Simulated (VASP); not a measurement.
All values below come from r2SCAN+rVV10, VASP's PBE PAW potentials (set 64) (plane waves; VASP 6.6.1).

VASP ran on this input.

KPOINTS:
```
Automatic mesh
0
Gamma
6 6 3
0 0 0
```

### INCAR
```
SYSTEM  =  Mg3Sb2
PREC  =  Accurate; ENCUT  =  520; LREAL  =  .False.
LASPH  =  .True.
EDIFF  =  1E-7; NELM  =  100; ALGO  =  Normal
LMAXMIX  =  4; LMIXTAU  =  .True.
ISMEAR  =  0; SIGMA  =  0.05
METAGGA  =  R2SCAN; LUSE_VDW  =  .True.; BPARAM  =  11.95
CPARAM  =  0.0093
IBRION  =  2; NSW  =  30; ISIF  =  4
EDIFFG  =  -0.01
LWAVE  =  .False.; LCHARG  =  .False.
```

**POSCAR**
```
Mg3Sb2
1
    2.2559407080    -3.9074040820     0.0000000000
    2.2559407080     3.9074040820     0.0000000000
    0.0000000000     0.0000000000     7.1475319861
Mg Sb
3 2
Direct
  0.0000000000   0.0000000000   1.0000000000
  0.3333330000   0.6666670000   0.6335677298
  0.6666670000   0.3333330000   0.3664322702
  0.3333330000   0.6666670000   0.2276640168
  0.6666670000   0.3333330000   0.7723359832
```

POTCAR, in this order: Mg Sb (PBE.64 set). Program: vasp_std.

The run wrote:

OSZICAR:
```
       N       E                     dE             d eps       ncg     rms          rms(c)
DAV:   1     0.281399109967E+01    0.28140E+01   -0.55197E+03   408   0.106E+03
DAV:   2    -0.626021803428E+02   -0.65416E+02   -0.59876E+02   484   0.143E+02
DAV:   3    -0.671154545275E+02   -0.45133E+01   -0.44200E+01   508   0.421E+01
DAV:   4    -0.671952205205E+02   -0.79766E-01   -0.79659E-01   480   0.624E+00
DAV:   5    -0.671964887494E+02   -0.12682E-02   -0.12679E-02   504   0.943E-01    0.420E+00
DAV:   6    -0.659997897073E+02    0.11967E+01   -0.95829E-01   452   0.556E+00    0.309E+00
DAV:   7    -0.652056442572E+02    0.79415E+00   -0.42696E-01   460   0.492E+00    0.158E+00
DAV:   8    -0.655052096941E+02   -0.29957E+00   -0.70916E-01   456   0.572E+00    0.693E-01
DAV:   9    -0.654657576221E+02    0.39452E-01   -0.72447E-02   424   0.242E+00    0.414E-01
DAV:  10    -0.654659525601E+02   -0.19494E-03   -0.26266E-02   480   0.105E+00    0.148E-01
DAV:  11    -0.655082625394E+02   -0.42310E-01   -0.57018E-02   416   0.236E+00    0.387E-02
DAV:  12    -0.655085251092E+02   -0.26257E-03   -0.14174E-03   504   0.273E-01    0.765E-02
DAV:  13    -0.655085152646E+02    0.98446E-05   -0.14691E-05   488   0.351E-02    0.814E-02
DAV:  14    -0.655084711844E+02    0.44080E-04   -0.48020E-04   428   0.211E-01    0.756E-02
DAV:  15    -0.655080289259E+02    0.44226E-03   -0.12902E-03   408   0.334E-01    0.187E-01
DAV:  16    -0.655087494865E+02   -0.72056E-03   -0.66100E-04   408   0.234E-01    0.243E-01
DAV:  17    -0.655087138447E+02    0.35642E-04   -0.44351E-05   440   0.592E-02    0.316E-01
DAV:  18    -0.655087225958E+02   -0.87511E-05   -0.49241E-06   464   0.185E-02    0.237E-01
DAV:  19    -0.655087487771E+02   -0.26181E-04   -0.16778E-05   432   0.419E-02    0.122E-01
DAV:  20    -0.655087513909E+02   -0.26137E-05   -0.99134E-06   452   0.346E-02    0.609E-02
DAV:  21    -0.655087452452E+02    0.61457E-05   -0.70352E-06   456   0.208E-02    0.334E-02
DAV:  22    -0.655087414408E+02    0.38043E-05   -0.41420E-06   444   0.159E-02    0.176E-02
DAV:  23    -0.655087393895E+02    0.20514E-05   -0.24616E-06   456   0.106E-02    0.899E-03
DAV:  24    -0.655087388219E+02    0.56752E-06   -0.31215E-07   404   0.676E-03    0.451E-03
DAV:  25    -0.655087386352E+02    0.18670E-06   -0.11663E-07   240   0.347E-03    0.159E-03
DAV:  26    -0.655087383036E+02    0.33165E-06   -0.41871E-08   204   0.202E-03    0.159E-04
DAV:  27    -0.655087383192E+02   -0.15587E-07   -0.13294E-08   204   0.115E-03
   1 F= -.65508738E+02 E0= -.65508738E+02  d E =-.655087E+02
       N       E                     dE             d eps       ncg     rms          rms(c)
DAV:   1    -0.655091337863E+02   -0.39548E-03   -0.71983E-03   416   0.578E-01    0.158E-02
DAV:   2    -0.655091613189E+02   -0.27533E-04   -0.33896E-04   440   0.132E-01    0.599E-03
DAV:   3    -0.655091639876E+02   -0.26687E-05   -0.16466E-05   492   0.358E-02    0.255E-03
DAV:   4    -0.655091639026E+02    0.85008E-07   -0.26626E-06   468   0.120E-02    0.157E-03
DAV:   5    -0.655091637203E+02    0.18232E-06   -0.28468E-07   384   0.546E-03    0.449E-04
DAV:   6    -0.655091635132E+02    0.20705E-06   -0.13647E-07   272   0.462E-03    0.274E-04
DAV:   7    -0.655091637868E+02   -0.27356E-06   -0.90039E-08   256   0.344E-03    0.116E-04
DAV:   8    -0.655091636617E+02    0.12513E-06   -0.36709E-08   204   0.206E-03    0.324E-05
DAV:   9    -0.655091637069E+02   -0.45268E-07   -0.29812E-09   204   0.483E-04
   2 F= -.65509164E+02 E0= -.65509164E+02  d E =-.425388E-03
       N       E                     dE             d eps       ncg     rms          rms(c)
DAV:   1    -0.655093756021E+02   -0.21194E-03   -0.29443E-02   416   0.117E+00    0.314E-02
DAV:   2    -0.655094924980E+02   -0.11690E-03   -0.13857E-03   440   0.267E-01    0.121E-02
DAV:   3    -0.655095052964E+02   -0.12798E-04   -0.67039E-05   492   0.723E-02    0.516E-03
DAV:   4    -0.655095059778E+02   -0.68145E-06   -0.10881E-05   468   0.243E-02    0.319E-03
DAV:   5    -0.655095054160E+02    0.56185E-06   -0.11743E-06   456   0.108E-02    0.101E-03
DAV:   6    -0.655095052748E+02    0.14124E-06   -0.57203E-07   420   0.924E-03    0.640E-04
DAV:   7    -0.655095057083E+02   -0.43356E-06   -0.29681E-07   416   0.633E-03    0.221E-04
DAV:   8    -0.655095055972E+02    0.11114E-06   -0.93560E-08   256   0.340E-03    0.551E-05
DAV:   9    -0.655095056789E+02   -0.81784E-07   -0.10302E-08   204   0.889E-04
   3 F= -.65509506E+02 E0= -.65509506E+02  d E =-.767360E-03
       N       E                     dE             d eps       ncg     rms          rms(c)
DAV:   1    -0.655095235444E+02   -0.17947E-04   -0.77189E-05   416   0.675E-02    0.211E-03
DAV:   2    -0.655095240814E+02   -0.53698E-06   -0.27710E-06   484   0.121E-02    0.946E-04
DAV:   3    -0.655095241302E+02   -0.48802E-07   -0.70149E-08   260   0.256E-03
   4 F= -.65509524E+02 E0= -.65509524E+02  d E =-.184513E-04
```

File OUTCAR:
```
------------------------ aborting loop because EDIFF is reached ----------------------------------------
  FORCE on cell =-STRESS in cart. coord.  units (eV):
  Direction    XX          YY          ZZ          XY          YZ          ZX
  --------------------------------------------------------------------------------------
  Total        1.1848826      1.1848827      1.1955560      0.0000000      0.0000000      0.0000000
  in kB       15.0655079     15.0655093     15.2012186      0.0000000      0.0000000      0.0000000
  external PRESSURE =      15.1107453 kB  Pullay stress =       0.0000000 kB
  volume of cell :      126.01
      direct lattice vectors                 reciprocal lattice vectors
     2.256583613 -3.908517643 -0.000000000     0.221573886 -0.127925737  0.000000000
     2.256583613  3.908517643  0.000000000     0.221573886  0.127925737 -0.000000000
     0.000000000  0.000000000  7.143459846     0.000000000 -0.000000000  0.139988188
 POSITION                                       TOTAL-FORCE (eV/Angst)
 -----------------------------------------------------------------------------------
      0.00000      0.00000      0.00000        -0.000000     -0.000000      0.000000
      2.25658      1.30284      4.52266        -0.000000     -0.000000     -0.008503
      2.25658     -1.30284      2.62080        -0.000000      0.000000      0.008503
      2.25658      1.30284      1.61604         0.000000      0.000000      0.001371
      2.25658     -1.30284      5.52742         0.000000      0.000000     -0.001371
 -----------------------------------------------------------------------------------
    total drift:                                0.000000      0.000000     -0.000000
  FREE ENERGIE OF THE ION-ELECTRON SYSTEM (eV)
  ---------------------------------------------------
  free  energy   TOTEN  =       -65.5095241302 eV

  energy  without entropy=      -65.5095241302  energy(sigma->0) =      -65.50952413

 reached required accuracy - stopping structural energy minimisation
```
(Selected blocks of OUTCAR.)

CONTCAR:
```
Mg3Sb2
   1.00000000000000
     2.2565836126080563   -3.9085176425642874   -0.0000000000000000
     2.2565836126080563    3.9085176425642874    0.0000000000000000
     0.0000000000000000    0.0000000000000000    7.1434598463877190
  Mg              Sb
     3     2
Direct
     0.0000000000000000    0.0000000000000000    0.0000000000000000
     0.3333330000000032    0.6666669999999968    0.6331191128755357
     0.6666669999999968    0.3333330000000032    0.3668808871244643
     0.3333330000000032    0.6666669999999968    0.2262259459308789
     0.6666669999999968    0.3333330000000032    0.7737740540691211
```

**OUTCAR**
```
 val. band max:        4.7086669509   @ k =   0.0000   0.0000   0.0000

 cond. band min:       5.1808620605   @ k =   0.3333   0.3333   0.0000


 Fermi energy:         4.9361827981

 k-point     1 :       0.0000    0.0000    0.0000
  band No.  band energies     occupation
      1      -6.2288      2.00000
      2      -4.8098      2.00000
      3      -0.5615      2.00000
      4       3.4741      2.00000
      5       3.4741      2.00000
      6       4.2512      2.00000
      7       4.2512      2.00000
      8       4.7087      2.00000
      9       6.4928      0.00000
     10       6.6588      0.00000
     11       8.0952      0.00000
     12       8.0952      0.00000

 k-point     2 :       0.1667    0.0000    0.0000
  band No.  band energies     occupation
      1      -6.0178      2.00000
      2      -4.6865      2.00000
      3      -0.3061      2.00000
      4       2.0587      2.00000
      5       2.9949      2.00000
      6       3.0058      2.00000
      7       4.1895      2.00000
      8       4.4006      2.00000
      9       6.7723      0.00000
     10       7.5924      0.00000
     11       8.0857      0.00000
     12       8.4269      0.00000

 k-point     3 :       0.3333    0.0000    0.0000
  band No.  band energies     occupation
      1      -5.4590      2.00000
      2      -4.4701      2.00000
      3       0.2842      2.00000
      4       0.5240      2.00000
      5       1.4139      2.00000
      6       2.4016      2.00000
      7       3.3613      2.00000
      8       3.8617      2.00000
      9       5.7758      0.00000
     10       7.2953      0.00000
     11       7.4858      0.00000
     12       8.0229      0.00000

 k-point     4 :       0.5000    0.0000    0.0000
  band No.  band energies     occupation
      1      -4.9832      2.00000
      2      -4.4935      2.00000
      3      -0.2592      2.00000
      4       0.6845      2.00000
      5       1.2045      2.00000
      6       2.1770      2.00000
...
```

Unless said otherwise, spin-orbit coupling is left out, though it shifts the bands of the heavy elements here.

The compound is Mg3Sb2 in the a-la2o3 structure. This cell is one point of a volume scan, at 0.97 of the reference volume. Symmetry was kept, so distortions that lower it aren't found.
